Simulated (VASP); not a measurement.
# Tl2Ga (R-3m) in VASP: reference runs

Reference runs on Tl2Ga: the cell as given.

Everything below comes from runs of VASP 6.6.1. Logs are shortened: lines on timing, memory, paths and dates and some standing lists are left out, and cuts for length are marked.

### Step 1. Starting point

Symmetry: R-3m, No. 166, trigonal system. The conventional cell has a = 4.543 Å, b = 4.543 Å, c = 9.526 Å, α = 90.00°, β = 90.00°, γ = 120.00°. Tl (site symmetry 3m) is surrounded by 1 Ga at 1.39 Å. Ga (site symmetry -3m) is surrounded by 2 Tl at 1.39 Å.

The cell was built by a generator and needn't be a form met in nature.

### Step 2. Single point, PBE

File INCAR:

```
  ALGO = Normal
  EDIFF = 1E-7
  ENCUT = 520
  GGA = PE
  ISIF = 2
  ISMEAR = -1
  LASPH = T
  LCHARG = F
  LREAL = F
  LWAVE = F
  NBANDS = 26
  NELM = 60
  PREC = Accurate
  SIGMA = 0.05
```

File KPOINTS:

```
k-points
0
Gamma
  7 7 7
```

File POSCAR:

```
Tl2Ga
1.0
    2.2712950800      1.3113328200      3.1751935900
   -2.2712950800      1.3113328200      3.1751935900
    0.0000000000     -2.6226656500      3.1751935900
Tl Ga
2 1
Direct
    0.3543659200      0.3543659200      0.3543659200
    0.6456340800      0.6456340800      0.6456340800
    0.5000000000      0.5000000000      0.5000000000
```

Potentials or basis: VASP PAW PBE potentials, release 64 (Tl_d, Ga_d).

The run is started by

```console
> cat potpaw_PBE.64/Tl_d/POTCAR potpaw_PBE.64/Ga_d/POTCAR > POTCAR
> mpirun -np 1 vasp_std > vasp.out
```

OUTCAR:

```text
EDIFF = 1E-7
   ENCUT = 520
   GGA = PE
   ISIF = 2
   ISMEAR = -1
   LASPH = T
   LREAL = F
   NELM = 60
   PREC = Accurate

 ion  position               nearest neighbor table
   1  0.354  0.354  0.354-   3 1.39   2 2.65   2 2.65   2 2.65   2 2.77   3 3.17   3 3.17   3 3.17

   2  0.646  0.646  0.646-   3 1.39   1 2.65   1 2.65   1 2.65   1 2.77   3 3.17   3 3.17   3 3.17

   3  0.500  0.500  0.500-   1 1.39   2 1.39   1 3.17   2 3.17   1 3.17   1 3.17   2 3.17   2 3.17

 -----------------------------------------------------------------------------
|                                                                             |
|           W    W    AA    RRRRR   N    N  II  N    N   GGGG   !!!           |
|           W    W   A  A   R    R  NN   N  II  NN   N  G    G  !!!           |
|           W    W  A    A  R    R  N N  N  II  N N  N  G       !!!           |
|           W WW W  AAAAAA  RRRRR   N  N N  II  N  N N  G  GGG   !            |
|           WW  WW  A    A  R   R   N   NN  II  N   NN  G    G                |
|           W    W  A    A  R    R  N    N  II  N    N   GGGG   !!!           |
|                                                                             |
|     The distance between some ions is very small. Please check the          |
|     nearest-neighbor list in the OUTCAR file.                               |
|     I HOPE YOU KNOW WHAT YOU ARE DOING!                                     |
|                                                                             |
 -----------------------------------------------------------------------------

  LATTYP: Found a trigonal (rhomboedric) cell.
 ALAT       =     4.1182799127
 COS(alpha) =     0.3916613736

  Lattice vectors:

 A1 = (   2.2712950800,   1.3113328200,   3.1751935900)
 A2 = (  -2.2712950800,   1.3113328200,   3.1751935900)
 A3 = (   0.0000000000,  -2.6226656500,   3.1751935900)

Analysis of symmetry for initial positions (statically):
=====================================================================
 Subroutine PRICEL returns:
 Original cell was already a primitive cell.

 Routine SETGRP: Setting up the symmetry group for a
 trigonal (rhombohedral) supercell.

 Subroutine GETGRP returns: Found 12 space group operations
 (whereof 12 operations were pure point group operations)
 out of a pool of 12 trial point group operations.

The static configuration has the point symmetry D_3d.

Analysis of symmetry for dynamics (positions and initial velocities):
=====================================================================
 Subroutine PRICEL returns:
 Original cell was already a primitive cell.

 Routine SETGRP: Setting up the symmetry group for a
[... 112 lines left out ...]
   IBRION =     -1    ionic relax: 0-MD 1-quasi-New 2-CG
   NFREE  =      0    steps in history (QN), initial steepest desc. (CG)
   ISIF   =      2    stress and relaxation
   ISYM   =      2    0-nonsym 1-usesym 2-fastsym
   POTIM  = 0.5000    time-step for ionic-motion
   TEBEG  =    0.0;   TEEND  =   0.0 temperature during run
   PSTRESS=    0.0 pullay stress
   NELECT =      39.0000    total number of electrons
   NUPDOWN=      -1.0000    fix difference up-down
   EMIN   =  10.00;   EMAX   =-10.00  energy-range for DOS
   EFERMI =   0.00;   METHOD = LEGACY
   ISMEAR =    -1;   SIGMA  =   0.05  broadening in eV -4-tet -1-fermi 0-gaus
   EFERMI_NEDOS =   21; number of points for ismear=-14 and -15
   IALGO  =     38    algorithm
   IMIX   =      4    mixing-type and parameters
     AMIX     =   0.40;   BMIX     =  1.00
     AMIX_MAG =   1.60;   BMIX_MAG =  1.00
  volume/ion in A,a.u.               =      18.91       127.64
  Fermi-wavevector in a.u.,A,eV,Ry     =   1.444753  2.730188 28.399608  2.087312
  Thomas-Fermi vector in A             =   2.563013
   LORBIT       =      0    0 simple, 1 ext, 2 COOP (PROOUT), +10 PAW based schemes
   GGA     = PE    functional components
   LHFCALC =     F    Hartree Fock is set to
   AEXX    =    0.0000 exact exchange contribution
   IVDW    =     0    specifies the selected vdW correction
   LEPSILON=     F    determine dielectric tensor
   LRPA    =     F    only Hartree local field effects (RPA)
 non-spin polarized calculation
  energy-cutoff  :      520.00
  volume of cell :       56.74
 maximum number of plane-waves:      1559
   NGX = 15   NGY = 15   NGZ = 15

 number of electron      39.0000000 magnetization

 Free energy of the ion-electron system (eV)
  ---------------------------------------------------
  ext. energy  EPLUGINS =         0.00000000
  ---------------------------------------------------
  free energy    TOTEN  =        62.15291251 eV

  energy without entropy =       62.16158323  energy(sigma->0) =       62.15724787

 E-fermi :  11.2078     XC(G=0): -11.2720

 val. band max:       11.1798558048   @ k =   0.2857   0.2857   0.1429
 cond. band min:      11.2137066516   @ k =   0.2857   0.1429   0.0000
 fundamental gap:      0.0338508467
 Fermi energy:        11.2078494996

 k-point     1 :       0.0000    0.0000    0.0000
  band No.  band energies     occupation
      1     -20.1471      2.00000
      2     -18.2537      2.00000
      3     -18.2537      2.00000
      4     -12.5751      2.00000
      5     -12.5751      2.00000
      6      -8.1449      2.00000
[... 685 lines left out ...]
     25      18.6798      0.00000
     26      20.0517      0.00000

 [... further k-points ...]

------------------------ aborting loop because EDIFF is reached ----------------------------------------

  FORCE on cell =-STRESS in cart. coord.  units (eV):
  Direction    XX          YY          ZZ          XY          YZ          ZX
  --------------------------------------------------------------------------------------
  -------------------------------------------------------------------------------------
  Total       15.6710126     15.6710125    307.3948693      0.0000000     -0.0000003      0.0000000
  in kB      442.4861592    442.4861575   8679.5906890      0.0000000     -0.0000091      0.0000000
  external PRESSURE =    3188.1876686 kB  Pullay stress =       0.0000000 kB

 VOLUME and BASIS-vectors are now :
 -----------------------------------------------------------------------------
  energy-cutoff  :      520.00
  volume of cell :       56.74
      direct lattice vectors                 reciprocal lattice vectors
     2.271295080  1.311332820  3.175193590     0.220138724  0.127097152  0.104980476
    -2.271295080  1.311332820  3.175193590    -0.220138724  0.127097152  0.104980476
     0.000000000 -2.622665650  3.175193590     0.000000000 -0.254194303  0.104980475

 POSITION                                       TOTAL-FORCE (eV/Angst)
 -----------------------------------------------------------------------------------
      0.00000     -0.00000      3.37554         0.000000      0.000000   -105.670217
      0.00000     -0.00000      6.15004         0.000000     -0.000000    105.670217
      0.00000     -0.00000      4.76279        -0.000000     -0.000000      0.000000
 -----------------------------------------------------------------------------------
    total drift:                                0.000000      0.000000     -0.000000

  FREE ENERGIE OF THE ION-ELECTRON SYSTEM (eV)
  ---------------------------------------------------
  free  energy   TOTEN  =        62.1529125091 eV

  energy  without entropy=       62.1615832298  energy(sigma->0) =       62.15724787
```

OSZICAR:

```text
N       E                     dE             d eps       ncg     rms          rms(c)
DAV:   1     0.395527732954E+03    0.39553E+03   -0.21667E+04  2448   0.238E+03
DAV:   2     0.880242980811E+02   -0.30750E+03   -0.30005E+03  2330   0.580E+02
DAV:   3     0.607514856749E+02   -0.27273E+02   -0.26938E+02  2670   0.128E+02
DAV:   4     0.598796126343E+02   -0.87187E+00   -0.87121E+00  2514   0.226E+01
DAV:   5     0.598505319987E+02   -0.29081E-01   -0.29077E-01  2988   0.368E+00    0.461E+01
DAV:   6     0.614314845635E+02    0.15810E+01   -0.11711E+00  2616   0.359E+01    0.280E+01
DAV:   7     0.621284591121E+02    0.69697E+00   -0.83960E-01  3046   0.245E+01    0.971E-01
DAV:   8     0.621548496317E+02    0.26391E-01   -0.22526E-01  2766   0.162E+01    0.293E-01
DAV:   9     0.621529662314E+02   -0.18834E-02   -0.26116E-02  3300   0.263E+00    0.190E-01
DAV:  10     0.621529486285E+02   -0.17603E-04   -0.38207E-03  2958   0.124E+00    0.872E-02
DAV:  11     0.621529219725E+02   -0.26656E-04   -0.35175E-04  2822   0.155E-01    0.409E-02
DAV:  12     0.621529125374E+02   -0.94351E-05   -0.51657E-05  2614   0.677E-02    0.191E-02
DAV:  13     0.621529120877E+02   -0.44965E-06   -0.48643E-06  2624   0.751E-02    0.688E-03
DAV:  14     0.621529124613E+02    0.37354E-06   -0.12363E-06  2864   0.149E-02    0.135E-03
DAV:  15     0.621529125091E+02    0.47809E-07   -0.17040E-07  1966   0.565E-03
   1 F= 0.62152913E+02 E0= 0.62157248E+02  d E =-.867072E-02
```

It took 46 s on 1 thread of Intel Xeon Platinum 8488C (Sapphire Rapids), shared host; peak memory 0.21 GiB.

What came out:

- Free energy: 62.1529 eV
- Pressure: 318.8 GPa
- Largest force: 105.670 eV/Å
- Band gap on the k mesh: none (metal or under the smearing width)

Forces in eV/Å, atoms in the order of the input:
```
Tl     0.000    0.000 -105.670
Tl     0.000    0.000  105.670
Ga     0.000    0.000    0.000
```

Caveat: the pressure on the cell as given is tens of GPa; forces of over 1 eV/Å show positions far from the minimum, so gaps and moduli don't describe the material at rest.
